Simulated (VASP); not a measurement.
Input of a VASP 6.6.1 run:

File INCAR:

```
SYSTEM = Zn8Sb7
ALGO = Fast
EDIFF = 1E-6
ENCUT = 520
GGA = PE
ISIF = 2
ISMEAR = 0
LASPH = .True.
LCHARG = .False.
LREAL = Auto
LWAVE = .False.
NBANDS = 78
NELM = 100
PREC = Accurate
SIGMA = 0.1
```

The input KPOINTS:

```
k-points
0
Gamma
  3 2 2
  0 0 0
```

Contents of POSCAR:

```
Zn8Sb7
1.0
    6.4812120000     -0.0729490000     -0.0244760000
   -0.0908170000      7.8675700000      0.0219060000
   -0.0319440000      0.0229640000      8.2268630000
Zn Sb
8 7
Direct
    0.4747664417      0.1070996267      0.8628691470
    0.0499958233      0.9008997460      0.3431166397
    0.9576825968      0.3985239696      0.1472635649
    0.5662000680      0.6021518687      0.6391199871
    0.5407372916      0.8905746016      0.1391406614
    0.9702701026      0.1162170475      0.6474689660
    0.0487111133      0.6062640527      0.8560596467
    0.4278797368      0.3766925716      0.3945402952
    0.3835218786      0.9028396594      0.6081396367
    0.6436934135      0.4084298805      0.9001095527
    0.8419257598      0.5800974258      0.4023487884
    0.8702027791      0.9152869230      0.8871488206
    0.6406385029      0.1033754310      0.3803126083
    0.3531180548      0.5656727393      0.1048482624
    0.1548841833      0.4173812591      0.6099709928
```

Potentials or basis: VASP PAW PBE potentials, release 64 (Zn, Sb).

Command:

```console
$ cat potpaw_PBE.64/Zn/POTCAR potpaw_PBE.64/Sb/POTCAR > POTCAR
$ mpirun -np 1 vasp_std > vasp.out
```

Problem. What does it give for the pressure?

Solution. -1.4 GPa.

Problem. What does it give for the largest force?

Solution. 0.983 eV/Å.

Problem. Estimate the band gap on the k mesh.

Solution. None (metal or under the smearing width).

Stress tensor (GPa, compression positive):
```
-1.81 -0.05 -0.90
-0.05 -1.25  0.79
-0.90  0.79 -1.21
```

Caveat: the k mesh is coarse (spacing up to 0.40 Å⁻¹), so the values aren't converged. Spin-orbit coupling is left out, which matters for the levels of Sb.

Run time: the PBE single point behind this (15 atoms in its input) took 2.5 min of wall time on one MPI rank of Intel Xeon 6975P-C (Granite Rapids). The host was shared with other jobs, which can slow a run.
